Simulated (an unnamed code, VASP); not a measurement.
# MgI2 (1T-MgI2 3 layers, AA): VASP beside the unnamed code

One calculation is typed for both programs; each brings its own data sets. How far apart do they land? Of the first pair: The structure shown is the start of the unnamed-code relaxation below; VASP solves that cell, so the two are compared at the walk's first step.

Method: plane waves, with VASP 6.6.1 beside it; PBE with D3(BJ), in the unnamed code.

### 1. Starting point

The cell holds 9 atoms: 6 I and 3 Mg. Cell: a = 4.200 Å, b = 4.200 Å, c = 59.776 Å, α = 90.0°, β = 90.0°, γ = 120.0°. Vacuum lies along c.

### 2. The unnamed code: relaxation, PBE with D3(BJ)

The unnamed code runs on its default PAW (the set named soft_2) files.

The two programs are compared at the cell with which this relaxation starts, whose forces are those of its first step.

Contents of input.yaml:

```yaml
crystal:
  lattice:
    - [4.2, 0.0, 0.0]
    - [-2.1, 3.6373066959, 0.0]
    - [0.0, 0.0, 59.7763107545]
  atoms:
    - { symbol: I, position: [0.6666666667, 0.3333333333, 0.3797490965] }
    - { symbol: Mg, position: [0.0, 0.0, 0.4014307923] }
    - { symbol: I, position: [0.3333333333, 0.6666666667, 0.4231124883] }
    - { symbol: I, position: [0.6666666667, 0.3333333333, 0.4783183041] }
    - { symbol: Mg, position: [0.0, 0.0, 0.5] }
    - { symbol: I, position: [0.3333333333, 0.6666666667, 0.5216816959] }
    - { symbol: I, position: [0.6666666667, 0.3333333333, 0.5768875117] }
    - { symbol: Mg, position: [0.0, 0.0, 0.5985692077] }
    - { symbol: I, position: [0.3333333333, 0.6666666667, 0.6202509035] }
  periodic: [true, true, false]
kpoints:
  mp_grid: { grid: [12, 12, 1] }
hamiltonian:
  xc: pbe
  dispersion: d3bj
scf:
  occupations: { method: fermi_dirac, width: 0.05 }
  convergence: { dr2_threshold: 1.0e-09 }
relax:
  f_tol: 0.004
  max_steps: 90
  cell: {}
output:
  write_potential: true
  write_density: true
  volumetric_format: npy
```

Started as:

```console
$ dft run input.yaml --threads 4 --pin off --max-ram 8192MiB --backend cpu --events-out ev --progress --plain --runs-dir out
```

Numbers of over 12 decimals in the logs are rounded to 6 here.

What it wrote:

```text
Warning: relax.cell: scf.convergence.dr2_threshold = 1e-9 eV is looser than the 1.51462999822e-10 eV advised for a relaxation that steers and ends on the stress (1e-10 eV for each atom of the cell: 9, times the square of relax.cell.stress_2d_tol = 0.05 N/m over 24.4 Å (the atoms' height at the walk's start and 5 Å past either face), 2.051e-2 GPa, over a crystal's default 0.05). What an SCF threshold leaves in a stress goes as its square root, and in the free energy as the threshold itself, and one threshold admits the most on a small cell: [figures from the program's tests cut] Set scf.convergence.dr2_threshold to 1.51462999822e-10 eV or tighter. [rest of the remark cut]
Engine: dft, x86_64-unknown-linux-gnu
Pseudopotentials: kind: paw
Pseudopotential: I, paw, valence charge 17, recommended cutoff 420 eV (normal), I.paw
Pseudopotential: Mg, paw, valence charge 10, recommended cutoff 420 eV (normal), Mg.paw
Functional definition: PBE
  parameter kappa = 0.804
  parameter beta = 0.066725
  exchange = pbe_x(kappa = kappa, mu = beta*pi^2/3)
  correlation = pbe_c(beta = beta)
Crystal: 9 atoms, lattice volume = 913.184 Å³
Basis set: ecut = 420 eV, 17557 PW (Γ), exchange–correlation on 60×60×800 points (8 copies of the dense FFT grid, shifted against one another)
Bands: 80, of which v1, the nominal top of the filled ones, is band 66 counted from 1 (65 counted from 0)
Symmetry: 12 space group operations
Space group: P-3m1 (ITA 164), of the structure as read, at distance tolerance 9.7e-5 Å
k-points: 19 of 144
Non-local potential: I, projectors of the file, l = 0: 2, l = 1: 2, l = 2: 2, l = 3: 2
Non-local potential: Mg, projectors of the file, l = 0: 3, l = 1: 2, l = 2: 1
PAW form: soft (Blöchl's): semilocal exchange-correlation on the pseudo side does not see the compensation charge
PAW one-centre angular grid: I, 590 points (default); XC on 64 Gauss nodes
PAW one-centre angular grid: Mg, 110 points (default); XC on 64 Gauss nodes
Initial density: superposition of atomic densities (neutral atoms: chi_scale 0, normalization atom), corrected by the library's trained network
Initial wavefunctions: pseudopotential atomic-orbital guess
Functional: x = pbe(κ = 0.804, μ = 0.219515), c = pbe(β = 0.066725)
SCF iter   1: F=—  HF=-50858.609372 eV  |F-HF|=—  |Δ(HF+E_count)|=         —  Δρ=4.25e-4  dr2=3.77e-3  ethr=1.77e-3  ⟨swp⟩=19.9  Hψ=10834  notcnv=0  defer=40
preconditioner: auto → Resta (q_TF=auto, 1.976 Å⁻¹)  ε∞=1.7  [insulator: Δε(μ)=2.844 eV  Ē_g=10.529 eV  σ=0.050 eV  W_gap=1.00  n_scr=150 (ndim 8)  ℏωp=8.5 eV  f_vac=0.698  D(μ)=0.00/eV (n_scr^D=0)  ε∞_Penn≈1.7  vacuum switching on, ρ_ref=8.0e-3 e/Å³]
SCF iter   2: F=—  HF=-50858.603930 eV  |F-HF|=—  |Δ(HF+E_count)|=   5.44e-3  Δρ=2.14e-4  dr2=7.37e-4  ethr=2.86e-6  ⟨swp⟩=4.1  Hψ=3858  notcnv=0  defer=143
SCF iter   3: F=—  HF=-50858.604453 eV  |F-HF|=—  |Δ(HF+E_count)|=   5.23e-4  Δρ=1.06e-4  dr2=1.97e-4  ethr=5.58e-7  ⟨swp⟩=3.1  Hψ=1996  notcnv=0  defer=143
SCF iter   4: F=—  HF=-50858.604720 eV  |F-HF|=—  |Δ(HF+E_count)|=   2.67e-4  Δρ=3.54e-5  dr2=5.43e-5  ethr=1.49e-7  ⟨swp⟩=3.1  Hψ=2219  notcnv=0  defer=143
SCF iter   5: F=—  HF=-50858.604671 eV  |F-HF|=—  |Δ(HF+E_count)|=   4.87e-5  Δρ=1.25e-5  dr2=1.38e-6  ethr=4.11e-8  ⟨swp⟩=2.9  Hψ=1905  notcnv=0  defer=143
SCF iter   6: F=—  HF=-50858.604300 eV  |F-HF|=—  |Δ(HF+E_count)|=   3.71e-4  Δρ=4.70e-6  dr2=2.28e-7  ethr=1.04e-9  ⟨swp⟩=3.0  Hψ=3087  notcnv=0  defer=145
SCF iter   7: F=—  HF=-50858.604300 eV  |F-HF|=—  |Δ(HF+E_count)|=   1.35e-7  Δρ=1.55e-6  dr2=1.64e-8  ethr=1.72e-10  ⟨swp⟩=3.0  Hψ=2981  notcnv=0  defer=146
SCF iter   8: F=—  HF=-50858.604300 eV  |F-HF|=—  |Δ(HF+E_count)|=   1.02e-7  Δρ=6.14e-7  dr2=7.80e-9  ethr=1.24e-11  ⟨swp⟩=3.3  Hψ=3023  notcnv=0  defer=147
SCF iter   9: F=-50858.604300 eV  HF=-50858.604300 eV  |F-HF|=9.62e-9  |Δ(HF+E_count)|=   1.83e-9  Δρ=1.93e-7  dr2=2.22e-10  ethr=1.00e-12  ⟨swp⟩=9.6  Hψ=10360  notcnv=0
SCF 1 converged in 9 iterations: F = -50858.604300 eV  dr2 = 2.22e-10
  greatest PAW one-centre occupation: 1.000 electrons in one spin orbital (limit 2), on the Mg atom at site 4 (counted from 0), in its partial waves of l = 0
relax step   1: F+E_penalty+E_count = -50858.60430003 eV  Δ(F+E_penalty+E_count) = +0.000e0 eV  max|allowed force component| = 2.319e0 eV/Å  Δτ_max = 0.0000 Å  P = +12.380 N/m  Ω = 913.184 Å³  fix = [c, alpha, beta]  reactions: c +0.000 N/m  (9 SCF iters, accepted)
[...]
Initial wavefunctions: pseudopotential atomic-orbital guess (no wavefunctions were taken with the density)
iter 1 solved again at ethr=2.11e-6 eV; its pass at ethr=3.10e-3 eV (dr2=2.78e-3 eV) is discarded
SCF iter   1: F=—  HF=-50860.918408 eV  |F-HF|=—  |Δ(HF+E_count)|=         —  Δρ=1.36e-5  dr2=3.35e-7  ethr=2.11e-6  ⟨swp⟩=6.9  Hψ=15371  notcnv=0  defer=6
eigensolver tolerance schedule: the retry pair's looser diagonalisation over-reported the residual by 8304.62 of it (diagonalisation noise at an unbounded share of the residual, at the tolerance the schedule requests for it); recorded, not acted on — ethr = c·dr2/N_el stays at c = 1.0e-1
preconditioner: auto → Resta (q_TF=auto, 1.988 Å⁻¹)  ε∞=1.7  [insulator: Δε(μ)=3.588 eV  Ē_g=10.056 eV  σ=0.050 eV  W_gap=1.00  n_scr=138 (ndim 8)  ℏωp=8.7 eV  f_vac=0.655  D(μ)=0.00/eV (n_scr^D=0)  ε∞_Penn≈1.7  vacuum switching on, ρ_ref=7.3e-3 e/Å³]
SCF iter   2: F=—  HF=-50860.918422 eV  |F-HF|=—  |Δ(HF+E_count)|=   1.39e-5  Δρ=5.55e-6  dr2=4.48e-8  ethr=2.54e-10  ⟨swp⟩=5.4  Hψ=4877  notcnv=0  defer=4
SCF iter   3: F=—  HF=-50860.918422 eV  |F-HF|=—  |Δ(HF+E_count)|=   8.97e-8  Δρ=1.65e-6  dr2=5.65e-9  ethr=3.39e-11  ⟨swp⟩=3.8  Hψ=3252  notcnv=0  defer=4
SCF iter   4: F=—  HF=-50860.918422 eV  |F-HF|=—  |Δ(HF+E_count)|=   1.01e-8  Δρ=2.51e-7  dr2=2.76e-9  ethr=1.00e-12  ⟨swp⟩=26.4  Hψ=12215  notcnv=0
SCF iter   5: F=-50860.918422 eV  HF=-50860.918422 eV  |F-HF|=2.33e-10  |Δ(HF+E_count)|=  4.80e-10  Δρ=7.32e-8  dr2=9.70e-11  ethr=1.00e-12  ⟨swp⟩=7.6  Hψ=8323  notcnv=0
SCF 12 converged in 5 iterations: F = -50860.918422 eV  dr2 = 9.70e-11
relax step  12: F+E_penalty+E_count = -50860.91842196 eV  Δ(F+E_penalty+E_count) = +9.711e-4 eV  max|allowed force component| = 2.293e-4 eV/Å  Δτ_max = 0.0000 Å  P = -0.001 N/m  Ω = 881.558 Å³  fix = [c, alpha, beta]  reactions: c -0.000 N/m  stress off target by 1.27e-3 N/m on what of the cell is left free  SCF on the basis re-selected at this cell (its energy is not comparable with the rows above)  (5 SCF iters)
basis re-selected at this cell: Δ(F+E_penalty+E_count) = +9.711e-4 eV, ΔP = +0.001 N/m vs the last step (what re-selecting the basis moved, of the pressure what is left beyond the Pulay correction that the steps carried, after the strain that the cell walked since its last selection, with what the two solves' SCF thresholds leave and, on support functions, any second-order correction that the steps lacked; it is no m [...]
SCF converged after 5 iterations
Free energy (F): -50860.918422 eV
Harris-Foulkes:  -50860.918422 eV  (|F-HF|=2.33e-10)
Internal energy: -50860.918422 eV  (E = F + TS)
E sigma→0 (E₀):  -50860.918422 eV
Fermi energy:    -4.508688 eV
--- Per-component energies (eV) ---
  E_band       = -4849.904209
  E_kinetic    = 1362.460123
  E_local      = -899855.594860  (includes V_loc(G=0)·N_el)
  E_nonlocal   = -256.853299
  E_hartree    = 448687.991140
  E_xc         = -856.035673
  E_vxc        = -884.786596  (∫ρ·V_xc dr)
  E_paw        = -29778.805722  (= ΣΔE_a)
  E_vpaw       = -2591.105363  (= ΣTr[D̂ρ^β])
  E_aug_tail   = -0.000097  (compensation charges beyond the density's cutoff)
  E_ewald      = 429838.505355
  E_disp       = -2.585389  (pairwise vdW)
  E_smearing   = -0.000000  (= −TS)
  E_closure    = 0.000000  (closes the sum)
  Σ components = -50860.918422   (vs F -50860.918422, Δ=0.00e0)
--- Forces (eV/Å), atoms counted from 1 ---
  atom   1  I     -0.00000000     0.00000000    -0.00004250
  atom   2  Mg     0.00000000    -0.00000000     0.00009176
  atom   3  I      0.00000000    -0.00000000    -0.00022933
  atom   4  I     -0.00000000     0.00000000     0.00012811
  atom   5  Mg     0.00000000     0.00000000     0.00000000
  atom   6  I      0.00000000    -0.00000000    -0.00012811
  atom   7  I     -0.00000000     0.00000000     0.00022933
  atom   8  Mg     0.00000000     0.00000000    -0.00009176
  atom   9  I      0.00000000    -0.00000000     0.00004250
  max |Σ_I F_I| component: 1.04e-17 eV/Å
--- 2D stress c σ (N/m, compression-positive) ---
       -0.001270      -0.000000      -0.000000
       -0.000000      -0.001270      -0.000000
       -0.000000      -0.000000      -0.000000
  P = ½ c Tr σ = -0.0013 N/m
--- Band table (eV; the first three rows and the last of 19) ---
  k-point 0: bands = [... 62 lower, -6.3478, -6.3478, -6.3226, -6.3226, -2.4212, -2.1124, -1.7148 (-1.7148°), -1.4300 (-1.4300°), ... 10 higher]
  k-point 1: bands = [... 62 lower, -6.4281, -6.4236, -6.3652, -6.3326, -2.1207, -1.8724 (-1.8724°), -1.5427 (-1.5426°), -1.1305 (-1.1305°), ... 10 higher]
  k-point 2: bands = [... 62 lower, -6.5155, -6.4968, -6.4416, -6.3943, -1.6544 (-1.6544°), -1.5732 (-1.5732°), -1.4550 (-1.4550°), -0.8430 (-0.8430°), ... 10 higher]
  k-point 18: bands = [... 62 lower, -7.1694, -7.1694, -6.9303, -6.9303, -2.2837, -1.9572, -1.5963, -0.3892, ... 10 higher]
  ° read free of the cell's end (the report's vacuum.weakly_bound_levels)
--- Relaxed structure (11 steps of the walk, 11 accepted, 1 SCFs on fresh bases) ---
  F+E_penalty+E_count = -50860.91842196 eV   max|allowed force component| = 2.293e-4 eV/Å   (the final SCF, on the basis selected at the relaxed cell)
  cell:  # Å, volume = 881.5580 Å³
    - [4.126630, 0, 0]
    - [-2.063315, 3.573767, 0]
    - [0, 0, 59.7763107545]
  atoms:
    - { symbol: I, position: [0.666667, 0.333333, 0.357434] }
    - { symbol: Mg, position: [-4.8215766482051346e-18, -9.643153296410269e-18, 0.385575] }
    - { symbol: I, position: [0.333333, 0.666667, 0.413653] }
    - { symbol: I, position: [0.666667, 0.333333, 0.471950] }
    - { symbol: Mg, position: [0, 0, 0.500000] }
    - { symbol: I, position: [0.333333, 0.666667, 0.528050] }
    - { symbol: I, position: [0.666667, 0.333333, 0.586347] }
    - { symbol: Mg, position: [4.821576648205137e-18, 9.64315329641027e-18, 0.614425] }
    - { symbol: I, position: [0.333333, 0.666667, 0.642566] }
```

It took 8.7 min on 4 threads of Intel Xeon at 2.50GHz (Skylake/Cascade Lake), shared host; peak memory 2.4 GiB.

[end of part 1 of 2]

[Lines on the potential files, build, host, timing and source positions are cut from VASP's logs without a mark.]

[Logs are printed without paths, hosts, clocks, repeated set-up lines and the standing remarks that a program may print on its own settings, such as how far it seeks lower states.]

[Hosts, paths, dates, database ids (printed as entryN), source tags and the programs' standing remarks are cut or masked in the printed files.]

[VASP runs that did not converge can be left out without a line of their own.]
